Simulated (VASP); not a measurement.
A convergence study with VASP on MnAs (NiAs type): one setting is varied, all else stays as given below, so the limit is that of these other settings.

```xyz
4
Lattice="1.8600 -3.2216 0.0000 1.8600 3.2216 0.0000 0.0000 0.0000 5.7000" Properties=species:S:1:pos:R:3 pbc="T T T"
Mn     0.0000     0.0000     2.8500
Mn     0.0000     0.0000     0.0000
As     1.8600     1.0739     1.4250
As     1.8600    -1.0739     4.2750
```
Starting moments (μB, in the order of the record's atoms Mn Mn As As): 3.6 3.6 0.0 0.0.

Level of theory: PBE GGA, VASP's PBE PAW potentials (set 64) (plane waves; VASP 6.6.1). The tightest run used: 550 eV cut-off, 15×15×8 Monkhorst-Pack mesh, first-order Methfessel-Paxton smearing of 0.10 eV, potentials Mn_pv As.

The moments were started parallel, and other spin orders were not tried in this run. Along axes with an even number of divisions the Monkhorst-Pack meshes are shifted off Γ. In the plane of a hexagonal cell such a shift breaks the lattice's symmetry, so rows with even and odd in-plane divisions don't form one smooth series.

```csv
setting,E (eV/atom),pressure (GPa),moment (μB),irreducible k-points
1×1×1 mesh,-4.5549,-11.00,4.635,1
2×2×1 mesh,-7.1911,-7.86,6.001,2
3×3×2 mesh,-7.0650,-3.27,6.667,3
4×4×2 mesh,-7.0590,-5.40,6.005,6
5×5×3 mesh,-7.0469,-2.86,6.558,10
6×6×3 mesh,-7.0578,-3.55,6.352,24
7×7×4 mesh,-7.0490,-3.68,6.351,16
```

Question: These are the cheaper rows. Estimate the results at 15×15×8 mesh, and how far the last row shown lies from them.

Answer: 
| quantity | tightest run | last row shown is off by |
|---|---|---|
| E (eV/atom) | -7.0542 | 0.0052 |
| pressure (GPa) | -3.65 | -0.04 |
| moment (μB) | 6.333 | 0.018 |

The compound is MnAs in the NiAs type structure. The cell was not relaxed at this level.
